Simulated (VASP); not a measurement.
```
Ti3B
1.0
    0.00000     2.96365     2.96365
    2.96365     0.00000     2.96365
    2.96365     2.96365     0.00000
B Ti
1 3
Cartesian
  0.00000   0.00000   0.00000
  2.96365   2.96365   2.96365
  1.48183   1.48183   1.48183
  4.44548   4.44548   4.44548
```

The numbers are results of PBEsol GGA, VASP's PBE PAW potentials (set 64) (plane waves; VASP), not measurements. Run with 600 eV cut-off, 8×8×8 Γ-centred mesh, first-order Methfessel-Paxton smearing of 0.10 eV, potentials B Ti_sv.

Each row applies one change to this cell, which was relaxed at other settings and keeps the small stress of the first row; at a fixed cut-off the stress holds a Pulay part, so it need not integrate to ΔE exactly. Stress is in GPa, positive when the cell is compressed.

| change | ΔE (meV/atom) | σxx | σyy | σzz | largest shear component, with its sign (GPa) | largest force (eV/Å) |
|---|---|---|---|---|---|---|
| none | 0.0 | 0.07 | 0.07 | 0.07 | 0.00 | 0.000 |
| isotropic strain of +0.5 % | 1.1 | -2.04 | -2.04 | -2.04 | 0.00 | 0.000 |
| biaxial strain of -1.5 % in the xy plane | 5.5 | 4.49 | 4.49 | 5.08 | 0.00 | 0.000 |
| atom 1 (B) moved by -0.025 Å along z | 0.3 | 0.08 | 0.08 | 0.09 | 0.00 | 0.095 |
| atom 1 (B) moved by -0.150 Å along z | 10.7 | 0.63 | 0.63 | 0.78 | 0.00 | 0.576 |
| biaxial strain of -4.0 % in the yz plane | 40.3 | 14.50 | 13.51 | 13.51 | 0.00 | 0.000 |
| atom 4 (Ti) moved by 0.150 Å along z | 17.3 | 0.91 | 0.91 | 0.29 | -1.18 | 0.954 |
| uniaxial strain of -1.5 % along z | 1.3 | 2.43 | 2.43 | 2.09 | 0.00 | 0.000 |

Failed runs are left out, and for metals the shear rows, which the mesh's noise covers.

The structure was generated: Ti3B was put into the D03 type (Fm-3m), which need not be its known phase. In all three uniaxial and biaxial rows the stress is larger along the uncompressed axes than along the compressed ones, so C11 < C12 at this mesh: the cubic cell is held by symmetry and is unstable against a tetragonal distortion at constant volume, though every ΔE listed is positive. The electron count is odd and the run is not spin-polarised, which forces a metal.
